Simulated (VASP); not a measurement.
# Mg₁₂O: harmonic vibrations of an adsorbate, by atoms left free

Mg₁₂O, slab, 13 atoms in the cell. R2SCAN, harmonic vibrations; PAW potentials Mg, O (PBE set).

| Atoms left free | Zero-point energy (eV) | Vibrational entropy at 298 K (meV/K) | Displaced cells | Ionic steps, all stages | Electronic steps, all stages | Time (s) |
|---|---|---|---|---|---|---|
| the adsorbate | 0.077 | 0.131 | 6 | 36 | 857 | 2476 |
| the adsorbate and the three nearest surface atoms | 0.176 | 1.250 | 24 | 54 | 1136 | 3416 |
| the adsorbate and four metal atoms around it | 0.203 | 1.673 | 30 | 60 | 1196 | 3565 |

Limits: the slab is thin and the surface cell small, so the value carries both errors; the zero-point energy and the entropy count all atoms left free, so they grow with their number.

## Input of the first row

INCAR.step1:
```
SYSTEM = Mg12O
ALGO = Normal
EDIFF = 1E-7
EDIFFG = -0.01
ENCUT = 400
IBRION = 2
ISIF = 2
ISMEAR = 1
KPAR = 2
LASPH = .TRUE.
LCHARG = .FALSE.
LMIXTAU = .TRUE.
LREAL = .FALSE.
LWAVE = .FALSE.
METAGGA = R2SCAN
NELM = 100
NSW = 100
POTIM = 0.5
PREC = Accurate
SIGMA = 0.1
```

INCAR.step2, as INCAR.step1 but for:
```
- EDIFFG = -0.01
- IBRION = 2
- ISIF = 2
- NSW = 100
- POTIM = 0.5
+ IBRION = 5
+ NFREE = 2
+ NSW = 1
+ POTIM = 0.015
```

KPOINTS:
```
k-points
0
Gamma
  3 3 1
```

POSCAR.step1:
```
Mg12O
1.0
    6.4186000000      0.0000000000      0.0000000000
    3.2093000000      5.5586706568      0.0000000000
    0.0000000000      0.0000000000     20.3803000000
Mg O
12 1
Selective dynamics
Direct
    0.0000000000      0.0000000000      0.2944019470  F F F
    0.5000000000      0.0000000000      0.2944019470  F F F
    0.0000000000      0.5000000000      0.2944019470  F F F
    0.5000000000      0.5000000000      0.2944019470  F F F
   -0.1666666667      0.3333333333      0.4222288190  T T T
    0.3333333333      0.3333333333      0.4222288190  T T T
   -0.1666666667      0.8333333333      0.4222288190  T T T
    0.3333333333      0.8333333333      0.4222288190  T T T
    0.0000000000      0.0000000000      0.5500556910  T T T
    0.5000000000      0.0000000000      0.5500556910  T T T
    0.0000000000      0.5000000000      0.5500556910  T T T
    0.5000000000      0.5000000000      0.5500556910  T T T
    0.1666666667      0.1666666667      0.5953383791  T T T
```

POSCAR.step2:
```
Mg12O
1.0
    6.4186000000      0.0000000000      0.0000000000
    3.2093000000      5.5586706568      0.0000000000
    0.0000000000      0.0000000000     20.3803000000
Mg O
12 1
Selective dynamics
Direct
    0.0000000000      0.0000000000      0.2944019470  F F F
    0.5000000000      0.0000000000      0.2944019470  F F F
    0.0000000000      0.5000000000      0.2944019470  F F F
    0.5000000000      0.5000000000      0.2944019470  F F F
    0.8304404064      0.3347797968      0.4277688898  F F F
    0.3347797968      0.3347797968      0.4277688898  F F F
    0.8333333333      0.8333333333      0.4408097250  F F F
    0.3347797968      0.8304404064      0.4277688898  F F F
    0.0016693730      0.0016693730      0.5719043510  F F F
    0.4966612539      0.0016693730      0.5719043510  F F F
    0.0016693730      0.4966612539      0.5719043510  F F F
    0.5000000000      0.5000000000      0.5510754158  F F F
    0.1666666667      0.1666666667      0.5964266145  T T T
```

Commands (each step's output is kept before the next begins):
```
cat potpaw_PBE.64/Mg/POTCAR potpaw_PBE.64/O/POTCAR > POTCAR
cp INCAR.step1 INCAR
cp POSCAR.step1 POSCAR
mpirun -np 4 vasp_std > vasp.out
# POSCAR: the relaxed cell, only the named atoms free
cp INCAR.step2 INCAR
cp POSCAR.step2 POSCAR
mpirun -np 4 vasp_std > vasp.out
```

VASP 6.6.1 took 2476 s on 4 cores (Intel Xeon 6975P-C (Granite Rapids)), a shared host.
